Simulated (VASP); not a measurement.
TiO$_{2}$ (rutile), at 1.04 of the tabulated volume:

```
CELL_PARAMETERS angstrom
      4.65040     0.00000     0.00000
      0.00000     4.65040     0.00000
      0.00000     0.00000     2.99895
ATOMIC_POSITIONS crystal
  Ti 0.00000 0.00000 0.00000
  Ti 0.50000 0.50000 0.50000
  O  0.30500 0.30500 0.00000
  O  0.80500 0.19500 0.50000
  O  0.19500 0.80500 0.50000
  O  0.69500 0.69500 0.00000
```

The lowest empty band near Γ, direction c, from PBE with spin-orbit coupling in VASP (PAW); its two spin partners are averaged. The gap over the points computed is 1.77 eV, and the next band on that side lies 0.28 eV away at the edge.

Run with 520 eV cut-off, 6×6×8 Γ-centred mesh, Gaussian smearing of 0.050 eV, potentials Ti_sv O.

```json
[
 {"distance from the edge in k (1/Å)": "0.025", "distance in energy (meV)": "4.0"},
 {"distance from the edge in k (1/Å)": "0.035", "distance in energy (meV)": "7.8"},
 {"distance from the edge in k (1/Å)": "0.050", "distance in energy (meV)": "15.9"},
 {"distance from the edge in k (1/Å)": "0.070", "distance in energy (meV)": "30.8"}
]
```

Problem. Fit E(1 + αE) = ħ²k²/2m* (ħ²/2m0 = 3.810 eV Å²) and predict the row at 0.095 1/Å.

Solution. The rows don't resolve α, so a parabola serves: the electron mass is m* = 0.604 m0, and so 56.9 meV. The run gave 55.6 meV, -1.3 meV from the fit.

Left out are points under 3 meV from the edge, since the levels carry 0.1 meV, and points farther than half the way to the next band.

The compound is TiO2 in the rutile structure. The cell was not relaxed at this level, forces remain on its atoms.
